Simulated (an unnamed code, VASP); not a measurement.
Two plane-wave programs on NaSiPd3

```
Na Pd Si
1.0
     4.21834    0.00000    0.00000
     0.00000    4.21834    0.00000
     0.00000    0.00000    4.21834
Na Pd Si
1 3 1
Cartesian
  0.0000 0.0000 0.0000
  0.0000 2.1092 2.1092
  2.1092 0.0000 2.1092
  2.1092 2.1092 0.0000
  2.1092 2.1092 2.1092
```

The cell was built by a generator and needn't be a form met in nature.

Alike in both runs: task single point; functional RPBE; dispersion D3(BJ); k mesh 4 × 4 × 4; occupations fermi-dirac, width 0.0351 eV; no spin polarisation.

|  | VASP | unnamed code |
| --- | --- | --- |
| version | VASP 6.6.1 | unnamed code |
| potentials or method | VASP PAW PBE potentials, release 64 (Na_pv, Pd, Si) | PAW plane waves |
| plane-wave cutoff (eV) | 520 | 420 |
| valence electrons in the cell | 41 | 67 |

|  | VASP | unnamed code | unnamed code less VASP |
| --- | --- | --- | --- |
| gap on the k mesh at the Fermi level (eV) | none | none | - |
| pressure (GPa) | 8.2 | 7.9 | -0.32 |
| dispersion energy (meV/atom) | -2729.1 | -2729.2 | -0.11 |

A gap of «none» marks a metal or a gap that the smearing closes. With one functional, cell and mesh, what is left measures potentials, basis and numerics. The two sets of potentials don't hold the same shells in valence.

Caveats: the k mesh is coarse (spacing up to 0.37 Å⁻¹), so the values aren't converged; the PAW data sets were made with another functional, which shifts forces and pressure a little (VASP); pairwise dispersion overbinds metals, which lowers pressure and volume.
